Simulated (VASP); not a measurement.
# InP: band edges against strain on one scale

InP, interface, 32 atoms in the cell. PBE, strained superlattice; PAW potentials In_d, P (PBE set).

Units of each material: 4; Strain of each half: 0.01.

## Input

INCAR.step1:
```
SYSTEM = InP
  PREC = Accurate
  ENCUT = 390
  EDIFF = 1E-7
  ISMEAR = 0
  SIGMA = 0.05
  ALGO = Normal
  LREAL = .FALSE.
  LASPH = .TRUE.
  NELM = 100
  LWAVE = .FALSE.
  LCHARG = .FALSE.
  IBRION = 2
  NSW = 30
  ISIF = 3
  EDIFFG = -0.005
  KPAR = 4
```

INCAR.step2, as INCAR.step1 but for:
```
- ENCUT = 390
- EDIFF = 1E-7
- IBRION = 2
- NSW = 30
- ISIF = 3
- EDIFFG = -0.005
+ ENCUT = 320
+ EDIFF = 1E-6
+ LVHAR = .TRUE.
```

INCAR.step4, as INCAR.step2 but for:
```
+ NCORE = 1
```

KPOINTS.step1:
```
k-points
0
Gamma
  7 7 7
```

KPOINTS.step2:
```
k-points
0
Gamma
  4 6 6
```

KPOINTS.step4:
```
k-points
0
Gamma
  4 6 1
```

POSCAR.step1:
```
InP
1.0
    0.0000000000      2.9305000000      2.9305000000
    2.9305000000      0.0000000000      2.9305000000
    2.9305000000      2.9305000000      0.0000000000
In P
1 1
Direct
    0.0000000000      0.0000000000      0.0000000000
    0.2500000000      0.2500000000      0.2500000000
```

POSCAR.step2:
```
InP
1.0
    5.9544681367      0.0000000000      0.0000000000
    0.0000000000      4.2104447978      0.0000000000
    0.0000000000      0.0000000000      4.1683403499
In P
2 2
Direct
    0.0000000000      0.0000000000      0.0000000000
    0.5000000000      0.5000000000      0.5000000000
    0.7500000000      0.5000000000      0.0000000000
    0.2500000000      0.0000000000      0.5000000000
```

POSCAR.step3:
```
InP
1.0
    5.9544681367      0.0000000000      0.0000000000
    0.0000000000      4.2104447978      0.0000000000
    0.0000000000      0.0000000000      4.2525492458
In P
2 2
Direct
    0.0000000000      0.0000000000      0.0000000000
    0.5000000000      0.5000000000      0.5000000000
    0.7500000000      0.5000000000      0.0000000000
    0.2500000000      0.0000000000      0.5000000000
```

POSCAR.step4:
```
InP
1.0
    5.9544681367      0.0000000000      0.0000000000
    0.0000000000      4.2104447978      0.0000000000
    0.0000000000      0.0000000000     33.6835583828
In P
16 16
Direct
    0.0000000000      0.0000000000      0.0000000000
    0.5000000000      0.5000000000      0.0618750000
    0.0000000000      0.0000000000      0.1237500000
    0.5000000000      0.5000000000      0.1856250000
    0.0000000000      0.0000000000      0.2475000000
    0.5000000000      0.5000000000      0.3093750000
    0.0000000000      0.0000000000      0.3712500000
    0.5000000000      0.5000000000      0.4331250000
    0.0000000000      0.0000000000      0.4950000000
    0.5000000000      0.5000000000      0.5581250000
    0.0000000000      0.0000000000      0.6212500000
    0.5000000000      0.5000000000      0.6843750000
    0.0000000000      0.0000000000      0.7475000000
    0.5000000000      0.5000000000      0.8106250000
    0.0000000000      0.0000000000      0.8737500000
    0.5000000000      0.5000000000      0.9368750000
    0.7500000000      0.5000000000      0.0000000000
    0.2500000000      0.0000000000      0.0618750000
    0.7500000000      0.5000000000      0.1237500000
    0.2500000000      0.0000000000      0.1856250000
    0.7500000000      0.5000000000      0.2475000000
    0.2500000000      0.0000000000      0.3093750000
    0.7500000000      0.5000000000      0.3712500000
    0.2500000000      0.0000000000      0.4331250000
    0.7500000000      0.5000000000      0.4950000000
    0.2500000000      0.0000000000      0.5581250000
    0.7500000000      0.5000000000      0.6212500000
    0.2500000000      0.0000000000      0.6843750000
    0.7500000000      0.5000000000      0.7475000000
    0.2500000000      0.0000000000      0.8106250000
    0.7500000000      0.5000000000      0.8737500000
    0.2500000000      0.0000000000      0.9368750000
```

Commands (each step's output is kept before the next begins):
```
cat potpaw_PBE.64/In_d/POTCAR potpaw_PBE.64/P/POTCAR > POTCAR
cp INCAR.step1 INCAR
cp KPOINTS.step1 KPOINTS
cp POSCAR.step1 POSCAR
mpirun -np 4 vasp_std > vasp.out
rm WAVECAR CHG
cp INCAR.step2 INCAR
cp KPOINTS.step2 KPOINTS
cp POSCAR.step2 POSCAR
mpirun -np 4 vasp_std > vasp.out
rm WAVECAR CHG
cp POSCAR.step3 POSCAR
mpirun -np 4 vasp_std > vasp.out
rm WAVECAR CHG
cp INCAR.step4 INCAR
cp KPOINTS.step4 KPOINTS
cp POSCAR.step4 POSCAR
mpirun -np 4 vasp_std > vasp.out
```

## Result

- Valence top per relative strain along the stack (eV): 0.64
- Conduction bottom per relative strain (eV): -4.35
- Valence top by core potentials (eV): 0.69

Limits: the edges are the highest filled and the lowest empty level on the mesh run, without spin-orbit coupling; the atoms keep their relative places in the strained layers; where strain splits an edge, another branch can lead in the pressed half than in the stretched one.

VASP 6.6.1 took 296 s on 4 cores (Intel Xeon 6975P-C (Granite Rapids)), a shared host.
